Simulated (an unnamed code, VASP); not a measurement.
# Cross-check of OsAu (Au-Os stack, (100) layers) between VASP and the unnamed code, part 2 of 2

One calculation is typed for both programs; each brings its own data sets. How far apart do they land? The cell is taken from a series of runs on this material, whose earlier steps may have relaxed, scaled, displaced or heated it; both programs get it as it stands.

VASP 6.6.1 and the unnamed code.

So far: The starting structure; the unnamed code: zone-centre phonons, PBE.

**3. VASP: zone-centre phonons, PBE**

Level of this step: PBE; plane waves and PAW (Au, Os) (VASP).

The same cell, functional, mesh and smearing now go to VASP, with its own data sets.

Lines of VASP's logs that name or quote its potential files are left out.

File INCAR:

```
SYSTEM = OsAu
PREC = Accurate
ENCUT = 600
EDIFF = 1E-08
NELM = 120
ISMEAR = 1
SIGMA = 0.2
LREAL = .FALSE.
ALGO = Normal
GGA = PE
NBANDS = 15
LASPH = .TRUE.
LORBIT = 11
LWAVE = .FALSE.
LCHARG = .FALSE.
ISIF = 2
IBRION = 8
GGA_COMPAT = .FALSE.
NELMDL = -8
KPAR = 2
```

File POSCAR:

```
OsAu
1.0
    2.5966820595      0.0000000000      0.0000000000
    0.0000000000      2.5966820595      0.0000000000
    0.0000000000      0.0000000000     27.6317587693
Au Os
1 1
Direct
    0.0000000000      0.0000000000      0.1924652506
    0.5000000000      0.5000000000      0.2749635551
```

File KPOINTS:

```
Automatic mesh
0
Gamma
6 6 1
0 0 0
```

Potentials, in the order of the species: Au and Os (PBE family, release 64).

Run with:

```console
$ mpirun -np 2 vasp_std
```

Numbers of over 12 decimals in the logs are rounded to 6 here.

The program printed:

```text
[banner, memory and clock lines left out]
running    2 mpi-ranks, on    1 nodes
 distrk:  each k-point on    1 cores,    2 groups
 distr:  one band on    1 cores,    1 groups

 POSCAR found type information on POSCAR AuOs
 POSCAR found :  2 types and       2 ions
 LDA part: xc-table for (Slater+PW92), standard interpolation
 POSCAR, INCAR and KPOINTS ok, starting setup
 FFT: planning ... GRIDC
 FFT: planning ... GRID_SOFT
 FFT: planning ... GRID
 WAVECAR not read
 entering main loop
       N       E                     dE             d eps       ncg     rms          rms(c)
DAV:   1     0.133711071543E+03    0.13371E+03   -0.70506E+03   300   0.103E+03
DAV:   2    -0.382216239115E+01   -0.13753E+03   -0.12691E+03   452   0.222E+02
DAV:   3    -0.120686004825E+02   -0.82464E+01   -0.80958E+01   370   0.595E+01
DAV:   4    -0.121976098818E+02   -0.12901E+00   -0.12753E+00   371   0.858E+00
DAV:   5    -0.121995785393E+02   -0.19687E-02   -0.19673E-02   394   0.909E-01
DAV:   6    -0.121996374478E+02   -0.58908E-04   -0.58908E-04   424   0.136E-01
DAV:   7    -0.121996386627E+02   -0.12149E-05   -0.12150E-05   451   0.161E-02
DAV:   8    -0.121996387132E+02   -0.50496E-07   -0.50595E-07   409   0.243E-03    0.139E+01
DAV:   9    -0.114855085793E+02    0.71413E+00   -0.22662E+00   363   0.152E+01    0.959E+00
DAV:  10    -0.120430081734E+02   -0.55750E+00   -0.50758E+00   417   0.204E+01    0.497E+00
DAV:  11    -0.116936766578E+02    0.34933E+00   -0.77567E+00   383   0.315E+01    0.441E+00
DAV:  12    -0.114064954512E+02    0.28718E+00   -0.60010E-01   342   0.693E+00    0.187E+00
DAV:  13    -0.113333092598E+02    0.73186E-01   -0.24896E-01   408   0.490E+00    0.284E-01
DAV:  14    -0.113346391522E+02   -0.13299E-02   -0.21713E-02   370   0.124E+00    0.205E-01
[...]
DAV:  28    -0.113342944242E+02   -0.25823E-06   -0.10230E-08   312   0.111E-03    0.495E-04
DAV:  29    -0.113342945673E+02   -0.14310E-06   -0.27113E-09   305   0.418E-04    0.234E-04
DAV:  30    -0.113342946652E+02   -0.97861E-07   -0.45481E-09   277   0.590E-04    0.313E-04
DAV:  31    -0.113342947046E+02   -0.39470E-07   -0.78872E-10   297   0.268E-04    0.951E-05
DAV:  32    -0.113342947412E+02   -0.36614E-07   -0.41561E-10   283   0.181E-04    0.319E-05
DAV:  33    -0.113342947671E+02   -0.25872E-07   -0.16950E-10   255   0.658E-05    0.560E-05
DAV:  34    -0.113342947792E+02   -0.12073E-07    0.25389E-11   290   0.394E-05    0.427E-05
DAV:  35    -0.113342947866E+02   -0.74058E-08    0.56760E-11   262   0.637E-05
   1 F= -.11334295E+02 E0= -.11328403E+02  d E =-.176744E-01
 Linear response reoptimize wavefunctions to high precision
DAV:   1    -0.113342947887E+02   -0.21055E-08    0.90664E-11   283   0.291E-05
DAV:   2    -0.113342947888E+02   -0.79126E-10    0.11196E-10   255   0.804E-06
 Linear response DOF=           4
 Linear response progress:
  Degree of freedom:   1/  4
       N       E                     dE             d eps       ncg     rms          rms(c)
RMM:   1    -0.267303677728E+00   -0.26730E+00   -0.22822E-01   833   0.371E+00
RMM:   2    -0.266792310332E+00    0.51137E-03   -0.31238E-03   735   0.464E-01    0.102E-01
RMM:   3    -0.266145473276E+00    0.64684E-03   -0.30070E-04   713   0.118E-01    0.542E-02
RMM:   4    -0.265707518822E+00    0.43795E-03   -0.46163E-04   736   0.125E-01    0.148E-02
RMM:   5    -0.265662814318E+00    0.44705E-04   -0.14328E-05   750   0.284E-02    0.783E-03
RMM:   6    -0.265576737227E+00    0.86077E-04   -0.16155E-06   800   0.917E-03    0.126E-02
RMM:   7    -0.265548247542E+00    0.28490E-04   -0.10118E-06   801   0.622E-03    0.945E-04
RMM:   8    -0.265539929123E+00    0.83184E-05   -0.67808E-08   799   0.152E-03    0.264E-04
RMM:   9    -0.265536900147E+00    0.30290E-05    0.81076E-10   812   0.436E-04    0.231E-04
RMM:  10    -0.265535122720E+00    0.17774E-05   -0.11403E-09   818   0.151E-04    0.513E-05
RMM:  11    -0.265535187826E+00   -0.65106E-07    0.28907E-10   811   0.712E-05    0.134E-05
RMM:  12    -0.265535254513E+00   -0.66687E-07    0.10649E-09   841   0.348E-05    0.618E-06
RMM:  13    -0.265535233355E+00    0.21158E-07    0.17001E-09   816   0.271E-05    0.164E-06
RMM:  14    -0.265535222118E+00    0.11237E-07    0.34165E-09   793   0.227E-05    0.546E-07
RMM:  15    -0.265535219751E+00    0.23667E-08    0.93004E-09   614   0.214E-05    0.111E-07
 first order change of Fermi-energy  -0.34254E-03
 force on displaced ion       1 direction 1 :  -1.162   0.000  -0.004
 Linear response progress:
  Degree of freedom:   2/  4
       N       E                     dE             d eps       ncg     rms          rms(c)
RMM:   1    -0.359804964601E+00   -0.35980E+00   -0.24071E-01   531   0.393E+00
RMM:   2    -0.359387655367E+00    0.41731E-03   -0.47934E-03   455   0.540E-01    0.216E-01
RMM:   3    -0.359130314999E+00    0.25734E-03   -0.91054E-04   480   0.202E-01    0.285E-01
RMM:   4    -0.359068958661E+00    0.61356E-04   -0.14263E-04   497   0.783E-02    0.157E-01
RMM:   5    -0.359373213121E+00   -0.30425E-03   -0.23175E-04   498   0.973E-02    0.128E-01
RMM:   6    -0.359314129627E+00    0.59083E-04   -0.10161E-04   507   0.623E-02    0.853E-03
RMM:   7    -0.359255192153E+00    0.58937E-04   -0.20591E-06   503   0.979E-03    0.394E-03
RMM:   8    -0.359227189207E+00    0.28003E-04   -0.20039E-07   495   0.292E-03    0.171E-03
RMM:   9    -0.359208323603E+00    0.18866E-04   -0.42947E-08   513   0.129E-03    0.279E-04
RMM:  10    -0.359208396239E+00   -0.72636E-07   -0.27283E-09   518   0.285E-04    0.141E-04
RMM:  11    -0.359207428211E+00    0.96803E-06   -0.29998E-09   522   0.191E-04    0.387E-05
RMM:  12    -0.359207720944E+00   -0.29273E-06   -0.70677E-10   526   0.556E-05    0.288E-05
RMM:  13    -0.359208454372E+00   -0.73343E-06   -0.38393E-09   529   0.122E-04    0.182E-05
RMM:  14    -0.359208414831E+00    0.39540E-07   -0.30949E-10   524   0.449E-05    0.834E-06
RMM:  15    -0.359208492471E+00   -0.77640E-07   -0.49948E-10   532   0.382E-05    0.360E-06
RMM:  16    -0.359208500233E+00   -0.77614E-08   -0.55271E-09   529   0.310E-05    0.263E-06
 first order change of Fermi-energy   0.14204E+00
 force on displaced ion       1 direction 3 :   0.000   0.000  -4.166
 Linear response progress:
  Degree of freedom:   3/  4
       N       E                     dE             d eps       ncg     rms          rms(c)
RMM:   1    -0.194799996314E+00   -0.19480E+00   -0.10102E-01   807   0.223E+00
RMM:   2    -0.194058977896E+00    0.74102E-03   -0.11639E-03   706   0.283E-01    0.108E-01
RMM:   3    -0.193198170261E+00    0.86081E-03   -0.25178E-04   712   0.943E-02    0.605E-02
RMM:   4    -0.192549297004E+00    0.64887E-03   -0.34417E-04   733   0.110E-01    0.871E-03
RMM:   5    -0.192567166471E+00   -0.17869E-04   -0.57009E-06   783   0.166E-02    0.987E-03
RMM:   6    -0.192565135612E+00    0.20309E-05   -0.75049E-07   800   0.541E-03    0.195E-03
RMM:   7    -0.192554849947E+00    0.10286E-04   -0.50846E-08   800   0.148E-03    0.497E-04
RMM:   8    -0.192548866178E+00    0.59838E-05   -0.27783E-09   804   0.508E-04    0.251E-04
RMM:   9    -0.192547704160E+00    0.11620E-05   -0.25411E-09   816   0.188E-04    0.864E-05
RMM:  10    -0.192547544016E+00    0.16014E-06   -0.14164E-12   807   0.778E-05    0.205E-05
RMM:  11    -0.192547524497E+00    0.19519E-07   -0.71393E-11   830   0.344E-05    0.405E-06
RMM:  12    -0.192547521213E+00    0.32835E-08   -0.32563E-10   809   0.176E-05    0.159E-06
 first order change of Fermi-energy  -0.22711E-02
 force on displaced ion       2 direction 1 :  -1.164   0.000  -0.001
 Linear response progress:
  Degree of freedom:   4/  4
       N       E                     dE             d eps       ncg     rms          rms(c)
RMM:   1    -0.290214772419E+00   -0.29021E+00   -0.11407E-01   501   0.234E+00
RMM:   2    -0.288712207688E+00    0.15026E-02   -0.12161E-03   436   0.308E-01    0.233E-01
RMM:   3    -0.288299642176E+00    0.41257E-03   -0.68496E-04   477   0.148E-01    0.242E-01
RMM:   4    -0.288404400477E+00   -0.10476E-03   -0.19867E-04   487   0.882E-02    0.113E-01
RMM:   5    -0.288519806699E+00   -0.11541E-03   -0.22270E-04   476   0.976E-02    0.151E-02
RMM:   6    -0.288537700163E+00   -0.17893E-04   -0.71075E-06   477   0.192E-02    0.103E-02
RMM:   7    -0.288515631190E+00    0.22069E-04   -0.14576E-06   484   0.785E-03    0.229E-03
RMM:   8    -0.288488350440E+00    0.27281E-04   -0.13172E-07   495   0.272E-03    0.967E-04
RMM:   9    -0.288487994928E+00    0.35551E-06   -0.86930E-09   504   0.612E-04    0.187E-04
RMM:  10    -0.288485412427E+00    0.25825E-05   -0.35239E-09   509   0.303E-04    0.107E-04
RMM:  11    -0.288484931882E+00    0.48054E-06   -0.10761E-09   517   0.123E-04    0.405E-05
RMM:  12    -0.288484978402E+00   -0.46520E-07   -0.16691E-09   508   0.115E-04    0.348E-05
RMM:  13    -0.288485091059E+00   -0.11266E-06   -0.24222E-09   528   0.101E-04    0.213E-05
RMM:  14    -0.288485161272E+00   -0.70213E-07    0.15491E-09   533   0.486E-05    0.996E-06
RMM:  15    -0.288485190945E+00   -0.29673E-07   -0.49269E-09   550   0.444E-05    0.464E-06
RMM:  16    -0.288485213503E+00   -0.22559E-07    0.72127E-09   519   0.255E-05    0.248E-06
RMM:  17    -0.288485215127E+00   -0.16242E-08   -0.29235E-09   505   0.248E-05    0.106E-06
 first order change of Fermi-energy  -0.14154E+00
 force on displaced ion       2 direction 3 :   0.000   0.000  -4.172
 Linear response finished
```

Parts of OUTCAR (step 3):

```text
ion  position               nearest neighbor table
   1  0.000  0.000  0.192-   2 2.93   2 2.93   2 2.93   2 2.93
   2  0.500  0.500  0.275-   1 2.93   1 2.93   1 2.93   1 2.93

  LATTYP: Found a simple tetragonal cell.
 ALAT       =     2.5966820595
 C/A-ratio  =    10.6411790647

 Subroutine GETGRP returns: Found  8 space group operations
 (whereof  8 operations were pure point group operations)

The static configuration has the point symmetry C_4v.

 Found     10 irreducible k-points:

   k-points           NKPTS =     10   k-points in BZ     NKDIM =     10   number of bands    NBANDS=     15

   dimension x,y,z NGX =    24 NGY =   24 NGZ =  224
   dimension x,y,z NGXF=    48 NGYF=   48 NGZF=  448

   ENCUT  =  600.0 eV  44.10 Ry    6.64 a.u.   5.19  5.19 55.19*2*pi/ulx,y,z

   NELECT =      19.0000    total number of electrons

 k-points in reciprocal lattice and weights: Automatic mesh
   0.00000000  0.00000000  0.00000000       0.028
   0.16666667  0.00000000  0.00000000       0.111
   0.33333333  0.00000000  0.00000000       0.111
   0.50000000  0.00000000  0.00000000       0.056
   0.16666667  0.16666667  0.00000000       0.111
   0.33333333  0.16666667  0.00000000       0.222
   0.50000000  0.16666667  0.00000000       0.111
   0.33333333  0.33333333  0.00000000       0.111
   0.50000000  0.33333333  0.00000000       0.111
   0.50000000  0.50000000  0.00000000       0.028

 average (electrostatic) potential at core
       1 -76.5536       2 -55.2575

  Total        0.3162686      0.3162686     -0.1320534      0.0000000      0.0000000      0.0000000
  in kB        2.7196974      2.7196974     -1.1355705      0.0000000      0.0000000      0.0000000
  external PRESSURE =       1.4346081 kB  Pullay stress =       0.0000000 kB

  energy-cutoff  :      600.00
  volume of cell :      186.31
      direct lattice vectors                 reciprocal lattice vectors
     2.596682059  0.000000000  0.000000000     0.385106831  0.000000000  0.000000000
     0.000000000  2.596682059  0.000000000     0.000000000  0.385106831  0.000000000
     0.000000000  0.000000000 27.631758769     0.000000000  0.000000000  0.036190241

 POSITION                                       TOTAL-FORCE (eV/Angst)
 -----------------------------------------------------------------------------------
      0.00000      0.00000      5.31815         0.000000     -0.000000      0.054959
      1.29834      1.29834      7.59773         0.000000      0.000000     -0.054959
 -----------------------------------------------------------------------------------
    total drift:                                0.000000      0.000000      0.000397

 Eigenvectors and eigenvalues of the dynamical matrix
 ----------------------------------------------------

   1 f  =    3.245077 THz    20.389417 2PiTHz  108.244103 cm-1    13.420552 meV
             X         Y         Z           dx          dy          dz
      0.000000  0.000000  5.318153     0.000000   -0.000000   -0.700657
      1.298341  1.298341  7.597727     0.000000    0.000000    0.713498

   2 f  =    1.713762 THz    10.767883 2PiTHz   57.164939 cm-1     7.087546 meV
             X         Y         Z           dx          dy          dz
      0.000000  0.000000  5.318153    -0.700588    0.000000    0.000000
      1.298341  1.298341  7.597727     0.713566    0.000000    0.000000

   3 f  =    1.713762 THz    10.767883 2PiTHz   57.164939 cm-1     7.087546 meV
             X         Y         Z           dx          dy          dz
      0.000000  0.000000  5.318153     0.000000   -0.700588    0.000000
      1.298341  1.298341  7.597727     0.000000    0.713566    0.000000

   4 f/i=    0.000751 THz     0.004721 2PiTHz    0.025061 cm-1     0.003107 meV
             X         Y         Z           dx          dy          dz
      0.000000  0.000000  5.318153     0.713566    0.000000    0.000000
      1.298341  1.298341  7.597727     0.700588    0.000000    0.000000

   5 f/i=    0.000751 THz     0.004721 2PiTHz    0.025061 cm-1     0.003107 meV
             X         Y         Z           dx          dy          dz
      0.000000  0.000000  5.318153     0.000000   -0.713566    0.000000
      1.298341  1.298341  7.597727     0.000000   -0.700588    0.000000

   6 f/i=    0.001109 THz     0.006965 2PiTHz    0.036976 cm-1     0.004584 meV
             X         Y         Z           dx          dy          dz
      0.000000  0.000000  5.318153     0.000000   -0.000000   -0.713498
      1.298341  1.298341  7.597727     0.000000    0.000000   -0.700657

 ELASTIC MODULI CONTR FROM IONIC RELAXATION (kBar)
 Direction    XX          YY          ZZ          XY          YZ          ZX
 --------------------------------------------------------------------------------
 XX        -146.2596   -146.2596   -165.9691      0.0000      0.0000      0.0000
 YY        -146.2596   -146.2596   -165.9691      0.0000      0.0000      0.0000
 ZZ        -165.9691   -165.9691   -188.3345      0.0000      0.0000      0.0000
 XY           0.0000      0.0000      0.0000      0.0000      0.0000      0.0000
 YZ           0.0000      0.0000      0.0000      0.0000    -62.6891      0.0000
 ZX           0.0000      0.0000      0.0000      0.0000      0.0000     -0.2328
 --------------------------------------------------------------------------------
```

**4. Differences**

Known differences besides the potentials themselves: the unnamed code cuts the interaction across the vacuum, VASP repeats the sheet without a dipole correction; VASP's run holds the zone centre alone; the data sets hold 35 valence electrons in the unnamed code (on its PAW soft_1 files) and 19 in VASP; the cutoff is 420 eV in the unnamed code and 600 eV in VASP. Total energies have different zeros and are not compared.

The two programs side by side:

```csv
quantity,unnamed code,VASP,difference
optical mode 1 to 2 (cm⁻¹),57.3,57.2,+0.29 %
optical mode 3 (cm⁻¹),107.5,108.2,-0.67 %
```

Modes are paired by rising frequency, not by their patterns, so a pair may set unlike modes beside each other; they are those without the splitting of longitudinal modes. Where the cell holds vacuum, a pressure given here is an average over it and none of the material.

**5. Outcome**

| Property | Result |
| --- | --- |
| r.m.s. difference of the optical zone-centre modes, each program's sorted by frequency (zone-centre phonons, PBE) | 0.44 cm⁻¹ |
| difference in optical mode 3 (zone-centre phonons, PBE) | -0.7 % |

The r.m.s. difference of the optical zone-centre modes, each program's sorted by frequency is 0.44 cm⁻¹ (zone-centre phonons, PBE). The data sets hold unlike numbers of valence electrons (35 in the unnamed code and 19 in VASP), so part of the differences may come from the potentials. Among the rows given in per cent, the largest difference of the zone-centre phonons, PBE pair is in optical mode 3, -0.7 %. How closely two codes agree says nothing of how well the functional describes the real material.

[Lines on the potential files, build, host, timing and source positions are cut from VASP's logs without a mark.]

[Logs are printed without paths, hosts, clocks, repeated set-up lines and the standing remarks that a program may print on its own settings, such as how far it seeks lower states.]

[Hosts, paths, dates, database ids (printed as entryN), source tags and the programs' standing remarks are cut or masked in the printed files.]

[VASP runs that did not converge can be left out without a line of their own.]
